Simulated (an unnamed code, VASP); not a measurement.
# SbRh (rocksalt type (invented)): VASP beside the unnamed code

One calculation is typed for both programs; each brings its own data sets. How far apart do they land? The cell is generated by rule, not measured, and may not be a known phase. The cell is taken from a series of runs on this material, whose earlier steps may have relaxed, scaled, displaced or heated it; both programs get it as it stands.

Calculated with the unnamed code; plane waves, with VASP 6.6.1 beside it; LDA.

### 1. The starting structure

It takes space group Fm-3m (No. 225, cubic). The conventional cell has a = 5.311 Å, b = 5.311 Å, c = 5.311 Å, α = 90.00°, β = 90.00°, γ = 90.00°. Rh has 6 Sb at 2.66 Å nearest. Nearest to Sb lie 6 Rh at 2.66 Å. Farther neighbours are not listed.

Structure file:

```cif
data_structure
_symmetry_space_group_name_H-M 'P 1'
_symmetry_Int_Tables_number 1
_cell_length_a 3.7558
_cell_length_b 3.7558
_cell_length_c 3.7558
_cell_angle_alpha 60.000
_cell_angle_beta 60.000
_cell_angle_gamma 60.000
_cell_volume 37.46
loop_
_atom_site_label
_atom_site_type_symbol
_atom_site_fract_x
_atom_site_fract_y
_atom_site_fract_z
_atom_site_occupancy
Rh1 Rh 0.00000 0.00000 0.00000 1
Sb2 Sb 0.50000 0.50000 0.50000 1
```

### 2. VASP: relaxation of cell and atoms, LDA

The relaxed volume is the usual yardstick between codes: in a stiff, nearly cubic crystal its relative difference is about their pressure difference at one cell divided by the bulk modulus.

Lines of VASP's logs that name or quote its potential files are left out.

The input, INCAR:

```
  PREC = Accurate
  ENCUT = 600
  EDIFF = 1E-6
  ISMEAR = 0
  SIGMA = 0.1
  LREAL = False
  LASPH = True
  NELM = 60
  ALGO = Fast
  ISIF = 3
  LWAVE = False
  LCHARG = False
  GGA = CA
  IBRION = 2
  NSW = 100
  EDIFFG = -0.005
```

The input, POSCAR:

```
SbRh
1.0
    0.0000000000      2.6557438202      2.6557438202
    2.6557438202      0.0000000000      2.6557438202
    2.6557438202      2.6557438202      0.0000000000
Rh Sb
1 1
Direct
    0.0000000000      0.0000000000      0.0000000000
    0.5000000000      0.5000000000      0.5000000000
```

The input, KPOINTS:

```
regular mesh
0
Gamma
  14 14 14
```

The projector-augmented-wave data sets are Rh_pv and Sb (LDA family, release 64).

Launch:

```
mpirun -np 1 vasp_std > vasp.out
```

Numbers of over 12 decimals in the logs are rounded to 6 here.

The program printed:

```text
[banner, memory and clock lines left out]
POSCAR found type information on POSCAR RhSb
 POSCAR found :  2 types and       2 ions
 LDA part: xc-table for (Slater(with rela. corr.)+CA(PZ))
 , standard interpolation
 POSCAR, INCAR and KPOINTS ok, starting setup
 FFT: planning ... GRIDC
 FFT: planning ... GRID_SOFT
 FFT: planning ... GRID
 WAVECAR not read
 entering main loop
N       E                     dE             d eps       ncg     rms          rms(c)
DAV:   1     0.161025324018E+03    0.16103E+03   -0.12053E+04  3040   0.152E+03
DAV:   2    -0.101416262678E+02   -0.17117E+03   -0.16770E+03  3398   0.370E+02
DAV:   3    -0.138071258905E+02   -0.36655E+01   -0.36317E+01  3356   0.613E+01
DAV:   4    -0.138517342902E+02   -0.44608E-01   -0.44600E-01  3374   0.724E+00
DAV:   5    -0.138529705932E+02   -0.12363E-02   -0.12363E-02  3532   0.119E+00    0.773E+00
RMM:   6    -0.137515788009E+02    0.10139E+00   -0.27610E-01  2912   0.509E+00    0.376E+00
RMM:   7    -0.137226390469E+02    0.28940E-01   -0.74014E-02  2912   0.217E+00    0.241E+00
RMM:   8    -0.137100386138E+02    0.12600E-01   -0.34161E-02  2912   0.181E+00    0.188E-01
RMM:   9    -0.137098557051E+02    0.18291E-03   -0.25278E-03  3197   0.452E-01    0.103E-01
RMM:  10    -0.137098174473E+02    0.38258E-04   -0.52751E-04  2912   0.221E-01    0.779E-02
RMM:  11    -0.137098129368E+02    0.45105E-05   -0.74141E-05  2937   0.793E-02    0.596E-02
RMM:  12    -0.137098081137E+02    0.48231E-05   -0.40528E-05  2941   0.588E-02    0.141E-02
RMM:  13    -0.137098089222E+02   -0.80849E-06   -0.81623E-06  2488   0.230E-02
   1 F= -.13709809E+02 E0= -.13706244E+02  d E =-.137098E+02
[...]
2 F= -.13709651E+02 E0= -.13706167E+02  d E =0.157722E-03
[...]
3 F= -.13709947E+02 E0= -.13706419E+02  d E =-.137777E-03
[...]
4 F= -.13709939E+02 E0= -.13706415E+02  d E =-.129946E-03
[...]
5 F= -.13709944E+02 E0= -.13706417E+02  d E =-.135125E-03
[...]
6 F= -.13709945E+02 E0= -.13706417E+02  d E =-.136460E-03
       N       E                     dE             d eps       ncg     rms          rms(c)
DAV:   1    -0.137099479706E+02   -0.25197E-05   -0.27909E-05  3002   0.700E-02    0.110E-02
RMM:   2    -0.137099465933E+02    0.13773E-05   -0.13177E-05  2798   0.333E-02    0.555E-03
RMM:   3    -0.137099459044E+02    0.68890E-06   -0.15246E-06  1518   0.117E-02
   7 F= -.13709946E+02 E0= -.13706417E+02  d E =-.136982E-03
[... lines that VASP prints between these steps are left out, but for these:]
 ZBRENT: interpolating
 ZBRENT: interpolating
 ZBRENT: interpolating
 ZBRENT: bisectioning
 reached required accuracy - stopping structural energy minimisation
```

OUTCAR, selected parts (step 2):

```text
 ion  position               nearest neighbor table
   1  0.000  0.000  0.000-   2 2.66   2 2.66   2 2.66   2 2.66   2 2.66   2 2.66
   2  0.500  0.500  0.500-   1 2.66   1 2.66   1 2.66   1 2.66   1 2.66   1 2.66

----------------------------------------------------------------------------------------

  volume of cell :      37.4618

  direct lattice vectors                    reciprocal lattice vectors
     0.000000000  2.655743820  2.655743820    -0.188271171  0.188271171  0.188271171
     2.655743820  0.000000000  2.655743820     0.188271171 -0.188271171  0.188271171
     2.655743820  2.655743820  0.000000000     0.188271171  0.188271171 -0.188271171

 Following reciprocal coordinates:
            Coordinates               Weight
  0.000000  0.000000  0.000000      1.000000
  0.071429  0.000000  0.000000      8.000000
  0.142857  0.000000  0.000000      8.000000
  0.214286  0.000000  0.000000      8.000000
  0.285714  0.000000  0.000000      8.000000
  0.357143  0.000000  0.000000      8.000000
  0.428571  0.000000  0.000000      8.000000
  0.500000  0.000000  0.000000      4.000000
  0.071429  0.071429  0.000000      6.000000
  0.142857  0.071429  0.000000     24.000000
  0.214286  0.071429  0.000000     24.000000
  0.285714  0.071429  0.000000     24.000000
  0.357143  0.071429  0.000000     24.000000
  0.428571  0.071429  0.000000     24.000000
  0.500000  0.071429  0.000000     24.000000
 -0.428571  0.071429  0.000000     24.000000
 -0.357143  0.071429  0.000000     24.000000
 -0.285714  0.071429  0.000000     24.000000
 -0.214286  0.071429  0.000000     24.000000
 -0.142857  0.071429  0.000000     24.000000
 -0.071429  0.071429  0.000000     12.000000
  0.142857  0.142857  0.000000      6.000000
  0.214286  0.142857  0.000000     24.000000
  0.285714  0.142857  0.000000     24.000000
 [... further k-points ...]
   k-points           NKPTS =    104   k-points in BZ     NKDIM =    104   number of bands    NBANDS=     14
[...]
1     -35.4555      2.00000
      2     -35.4496      2.00000
      3     -35.4484      2.00000
      4      -1.3635      2.00000
      5       6.7710      2.00000
      6       7.1971      2.00000
      7       7.3178      2.00000
      8       8.0029      2.00000
      9       8.1659      2.00000
     10      10.7090      0.00002
     11      12.7913      0.00000
     12      13.6861      0.00000
     13      17.7516      0.00000
     14      18.9912      0.00000

 k-point    12 :       0.2857    0.0714    0.0000
  band No.  band energies     occupation
      1     -35.4600      2.00000
      2     -35.4495      2.00000
      3     -35.4481      2.00000
      4      -0.8820      2.00000
      5       6.1323      2.00000
      6       6.7406      2.00000
      7       6.9245      2.00000
      8       8.1738      2.00000
      9       8.3479      2.00000
     10      10.0853      1.99999
     11      13.3202      0.00000
     12      14.3957      0.00000
     13      17.0791      0.00000
     14      18.1789      0.00000

 k-point    13 :       0.3571    0.0714    0.0000
  band No.  band energies     occupation
      1     -35.4643      2.00000
      2     -35.4492      2.00000
      3     -35.4481      2.00000
      4      -0.2965      2.00000
      5       5.2920      2.00000
      6       6.3918      2.00000
      7       6.5748      2.00000
      8       8.3626      2.00000
      9       8.5237      2.00000
     10       9.7175      2.00000
     11      13.8810      0.00000
     12      14.8006      0.00000
     13      16.6820      0.00000
     14      17.4021      0.00000

 k-point    14 :       0.4286    0.0714    0.0000
  band No.  band energies     occupation
      1     -35.4676      2.00000
      2     -35.4487      2.00000
      3     -35.4483      2.00000
      4       0.3119      2.00000
      5       4.4395      2.00000
      6       6.1839      2.00000
      7       6.3157      2.00000
      8       8.5352      2.00000
      9       8.6499      2.00000
     10       9.5332      2.00000
     11      14.4419      0.00000
     12      14.7500      0.00000
     13      16.4768      0.00000
     14      17.0387      0.00000

 [... further k-points ...]

------------------------ aborting loop because EDIFF is reached ----------------------------------------

  FORCE on cell =-STRESS in cart. coord.  units (eV):
  Direction    XX          YY          ZZ          XY          YZ          ZX
  --------------------------------------------------------------------------------------
  augment    88.39311    88.39311    88.39311    -0.00001    -0.00001    -0.00001
  -------------------------------------------------------------------------------------
  Total        0.0067450      0.0067450      0.0067450     -0.0000000     -0.0000000      0.0000000
  in kB        0.2893214      0.2893214      0.2893214     -0.0000000     -0.0000000      0.0000000
  external PRESSURE =       0.2893214 kB  Pullay stress =       0.0000000 kB

 VOLUME and BASIS-vectors are now :
 -----------------------------------------------------------------------------
  energy-cutoff  :      600.00
  volume of cell :       37.35
      direct lattice vectors                 reciprocal lattice vectors
     0.000000000  2.653142804  2.653142804    -0.188455744  0.188455744  0.188455744
     2.653142804 -0.000000000  2.653142804     0.188455744 -0.188455744  0.188455744
     2.653142804  2.653142804 -0.000000000     0.188455744  0.188455744 -0.188455744

 POSITION                                       TOTAL-FORCE (eV/Angst)
 -----------------------------------------------------------------------------------
      0.00000      0.00000      0.00000         0.000000      0.000000      0.000000
      2.65314      2.65314      2.65314        -0.000000     -0.000000     -0.000000
 -----------------------------------------------------------------------------------
    total drift:                               -0.000000      0.000000      0.000000

  FREE ENERGIE OF THE ION-ELECTRON SYSTEM (eV)
  ---------------------------------------------------
  free  energy   TOTEN  =       -13.7099459044 eV

  energy  without entropy=      -13.7028872275  energy(sigma->0) =      -13.70641657

 reached required accuracy - stopping structural energy minimisation

[... 10 further parts left out ...]
```

### 3. The unnamed code: relaxation of cell and atoms, LDA

The unnamed code runs on its default PAW (the set named soft_2) files.

The same cell, functional (in two slightly different forms), mesh and smearing now go to the unnamed code, which takes its cutoff from its data sets.

The input, input.yaml:

```yaml
crystal:
  lattice:
    - [0.0, 2.6557438202, 2.6557438202]
    - [2.6557438202, 0.0, 2.6557438202]
    - [2.6557438202, 2.6557438202, 0.0]
  atoms:
    - { symbol: Rh, position: [0.0, 0.0, 0.0] }
    - { symbol: Sb, position: [0.5, 0.5, 0.5] }
kpoints:
  mp_grid: { grid: [14, 14, 14] }
hamiltonian:
  xc: lda
scf:
  occupations: { method: gaussian, width: 0.1 }
output:
  forces: true
  stress: true
  eigenvalues: true
relax:
  adjacent_minimum: "off"
  f_tol: 0.005
  max_steps: 80
  cell: { stress_tol: 0.05 }
```

Launch:

```
dft run input.yaml --threads 2 --pin off --max-ram 5120MiB --backend cpu --events-out ev --progress --plain --runs-dir out
```

The program printed:

```text
Engine: dft, aarch64-unknown-linux-gnu
Pseudopotentials: kind: paw
Pseudopotential: Rh, paw, valence charge 17, recommended cutoff 420 eV (normal), Rh.paw
Pseudopotential: Sb, paw, valence charge 15, recommended cutoff 420 eV (normal), Sb.paw
Functional definition: SPW92
  exchange = slater_x
  correlation = pw_c
Crystal: 2 atoms, lattice volume = 37.462 Å³
Basis set: ecut = 420 eV, 725 PW (Γ)
Bands: 20, of which v1, the nominal top of the filled ones, is band 16 counted from 1 (15 counted from 0)
Symmetry: 48 space group operations
Space group: Fm-3m (ITA 225), of the structure as read, at distance tolerance 3.3e-5 Å
k-points: 104 of 2744
Non-local potential: Rh, projectors of the file, l = 0: 3, l = 1: 2, l = 2: 2, l = 3: 1
Non-local potential: Sb, projectors of the file, l = 0: 2, l = 1: 2, l = 2: 2, l = 3: 2
PAW form: soft (Blöchl's): semilocal exchange-correlation on the pseudo side does not see the compensation charge
PAW frozen core: Rh, regenerated for the run's functional, and the local potential with it (the file was generated under x = pbe(κ = 0.804, μ = 0.219515), c = pbe(β = 0.066725))
PAW frozen core: Sb, regenerated for the run's functional, and the local potential with it (the file was generated under x = pbe(κ = 0.804, μ = 0.219515), c = pbe(β = 0.066725))
PAW one-centre angular grid: Rh, 590 points (default); XC on 64 Gauss nodes
PAW one-centre angular grid: Sb, 590 points (default); XC on 64 Gauss nodes
Initial density: superposition of atomic densities (neutral atoms: chi_scale 0, normalization atom), corrected by the library's trained network
Initial wavefunctions: pseudopotential atomic-orbital guess
Functional: x = slater, c = lda
SCF iter   1: F=—  HF=-12614.652150 eV  |F-HF|=—  |Δ(HF+E_count)|=         —  Δρ=1.09e-2  dr2=3.78e-2  ethr=1.77e-3  ⟨swp⟩=5.7  Hψ=9355  notcnv=0
preconditioner: auto → Kerker (q_TF=auto, 2.658 Å⁻¹)  [metal: Δε(μ)=0.034 eV  Ē_g=18.921 eV  σ=0.100 eV  W_gap=0.19  n_scr=14 (ndim 8)  ℏωp=29.7 eV  f_vac=0.000  D(μ)=1.38/eV (n_scr^D=14)]
SCF iter   2: F=—  HF=-12614.644672 eV  |F-HF|=—  |Δ(HF+E_count)|=   7.48e-3  Δρ=5.35e-3  dr2=1.00e-2  ethr=1.18e-4  ⟨swp⟩=1.5  Hψ=3087  notcnv=0
SCF iter   3: F=—  HF=-12614.642456 eV  |F-HF|=—  |Δ(HF+E_count)|=   2.22e-3  Δρ=8.49e-4  dr2=3.44e-4  ethr=3.13e-5  ⟨swp⟩=2.2  Hψ=3158  notcnv=0
SCF iter   4: F=—  HF=-12614.642354 eV  |F-HF|=—  |Δ(HF+E_count)|=   1.02e-4  Δρ=2.28e-4  dr2=3.16e-5  ethr=1.07e-6  ⟨swp⟩=2.3  Hψ=2894  notcnv=0
SCF iter   5: F=—  HF=-12614.642342 eV  |F-HF|=—  |Δ(HF+E_count)|=   1.14e-5  Δρ=5.16e-5  dr2=1.14e-6  ethr=9.88e-8  ⟨swp⟩=2.4  Hψ=3146  notcnv=0
SCF iter   6: F=-12614.642342 eV  HF=-12614.642342 eV  |F-HF|=3.25e-8  |Δ(HF+E_count)|=   4.05e-7  Δρ=1.45e-5  dr2=8.57e-8  ethr=3.13e-10  ⟨swp⟩=6.5  Hψ=9786  notcnv=0
SCF 1 converged in 6 iterations: F = -12614.642342 eV  dr2 = 8.57e-8
  greatest PAW one-centre occupation: 1.000 electrons in one spin orbital (limit 2), on the Rh atom at site 0 (counted from 0), in its partial waves of l = 0
relax step   1: F+E_penalty+E_count = -12614.64234202 eV  Δ(F+E_penalty+E_count) = +0.000e0 eV  max|allowed force component| = 3.155e-29 eV/Å  Δτ_max = 0.0000 Å  P = -0.526 GPa  Ω = 37.462 Å³  (6 SCF iters, dr2 threshold 1.00e-7 eV, accepted)
[...]
relax step   2: F+E_penalty+E_count = -12614.64240560 eV  Δ(F+E_penalty+E_count) = -6.358e-5 eV  max|allowed force component| = 9.992e-29 eV/Å  Δτ_max = 0.0000 Å  P = +0.606 GPa  Ω = 37.187 Å³  energy of the carried Pulay correction = +1.251e-4 eV  (6 SCF iters, dr2 threshold 2.00e-7 eV, rejected (line search))
[...]
relax step   3: F+E_penalty+E_count = -12614.64261337 eV  Δ(F+E_penalty+E_count) = -2.713e-4 eV  max|allowed force component| = 1.469e-29 eV/Å  Δτ_max = 0.0000 Å  P = -0.004 GPa  Ω = 37.333 Å³  energy of the carried Pulay correction = +5.825e-5 eV  (7 SCF iters, accepted)
[...]
relax step   4: F+E_penalty+E_count = -12614.64255334 eV  Δ(F+E_penalty+E_count) = +6.003e-5 eV  max|allowed force component| = 2.196e-29 eV/Å  Δτ_max = 0.0000 Å  P = -0.003 GPa  Ω = 37.333 Å³  stress off target by 3.14e-3 GPa  SCF on the basis re-selected at this cell (its energy is not comparable with the rows above)  (7 SCF iters)
basis re-selected at this cell: Δ(F+E_penalty+E_count) = +6.003e-5 eV, ΔP = +0.001 GPa vs the last step (what re-selecting the basis moved, of the pressure what is left beyond the Pulay correction that the steps carried, after the strain that the cell walked since its last selection, with what the two solves' SCF thresholds leave and, on support functions, any second-order correction that the steps lacked; it is no m [...]
SCF converged after 7 iterations
Free energy (F): -12614.642553 eV
Harris-Foulkes:  -12614.642553 eV  (|F-HF|=1.82e-12)
Internal energy: -12614.635444 eV  (E = F + TS)
E sigma→0 (E₀):  -12614.638999 eV
Entropy (-TS):   -0.007109 eV (-3.555 meV/atom)
Fermi energy:    16.330019 eV
--- Per-component energies (eV) ---
  E_band       = -253.966725
  E_kinetic    = 788.422662
  E_local      = -3239.024499  (includes V_loc(G=0)·N_el)
  E_nonlocal   = 733.119198
  E_hartree    = 1309.055381
  E_xc         = -359.925653
  E_vxc        = -377.491856  (∫ρ·V_xc dr)
  E_paw        = -7895.156114  (= ΣΔE_a)
  E_vpaw       = -777.103783  (= ΣTr[D̂ρ^β])
  E_aug_tail   = 0.000788  (compensation charges beyond the density's cutoff)
  E_ewald      = -3952.308513
  E_core_change = 1.181306  (= ΣΔE_core)
  E_smearing   = -0.007109  (= −TS)
  E_closure    = -0.000000  (closes the sum)
  Σ components = -12614.642553   (vs F -12614.642553, Δ=0.00e0)
--- Forces (eV/Å), atoms counted from 1 ---
  atom   1  Rh     0.00000000     0.00000000     0.00000000
  atom   2  Sb     0.00000000     0.00000000    -0.00000000
  max |Σ_I F_I| component: 4.86e-29 eV/Å
--- Stress (GPa, compression-positive) ---
       -0.003142       0.000000       0.000000
       -0.000000      -0.003142       0.000000
        0.000000       0.000000      -0.003142
  P = ⅓ Tr σ = -0.0031 GPa (-0.031 kbar)
--- Band table (eV; the first three rows and the last of 104) ---
  k-point 0: bands = [... 12 lower, 13.7647, 13.8926, 13.8926, 18.1891, 18.1891, 18.1891, 23.9911, 24.4154]
  k-point 1: bands = [... 12 lower, 13.7151, 13.8384, 13.8384, 17.8080, 18.3878, 18.3878, 24.3034, 24.4699]
  k-point 2: bands = [... 12 lower, 13.3898, 13.9253, 13.9253, 17.0066, 18.8999, 18.8999, 23.9764, 25.3566]
  k-point 103: bands = [... 12 lower, 12.1122, 15.0016, 15.3315, 15.4110, 15.7916, 16.2137, 23.9927, 25.4750]
--- Relaxed structure (3 steps of the walk, 2 accepted, 1 SCFs on fresh bases) ---
  F+E_penalty+E_count = -12614.64255334 eV   max|allowed force component| = 2.196e-29 eV/Å   (the final SCF, on the basis selected at the relaxed cell)
  cell:  # Å, volume = 37.3335 Å³
    - [0, 2.652708, 2.652708]
    - [2.652708, 0, 2.652708]
    - [2.652708, 2.652708, 0]
  atoms:
    - { symbol: Rh, position: [0, 0, 0] }
    - { symbol: Sb, position: [0.5, 0.5, 0.5] }
```

The job ended after 9.6 s (2 threads of Arm Neoverse V1, shared host).

The column dr2 measures how far the density is from self-consistency, as an energy; F and HF (Harris–Foulkes) agree once it is small.

### 4. Differences

Known differences besides the potentials themselves: the two LDA forms differ slightly; the data sets hold 32 valence electrons in the unnamed code (on its default PAW (the set named soft_2) files) and 20 in VASP; the cutoff is 420 eV in the unnamed code and 600 eV in VASP; VASP's log shows a relativistic correction to its local exchange, the unnamed code's none; the unnamed code adds a Pulay correction to the stress that steers its cell, VASP none. Total energies have different zeros and are not compared.

Compared:

```csv
quantity,unnamed code,VASP,difference
volume (Å³),37.33,37.35,-0.05 %
"edge a after relaxation, in the typed setting (Å)",3.752,3.752,-0.02 %
```

### 5. Results

* difference in volume (relaxation of cell and atoms, LDA): -0.049 %

What this shows: The difference in volume is -0.049 % (relaxation of cell and atoms, LDA), within the 1.2 % picked in this series as the mark of a large difference, as far as the stopping tolerances let one tell. The data sets hold unlike numbers of valence electrons (32 in the unnamed code and 20 in VASP), so part of the differences may come from the potentials. How closely two codes agree says nothing of how well the functional describes the real material.

[Lines on the potential files, build, host, timing and source positions are cut from VASP's logs without a mark.]

[Logs are printed without paths, hosts, clocks, repeated set-up lines and the standing remarks that a program may print on its own settings, such as how far it seeks lower states.]

[Hosts, paths, dates, database ids (printed as entryN), source tags and the programs' standing remarks are cut or masked in the printed files.]

[VASP runs that did not converge can be left out without a line of their own.]
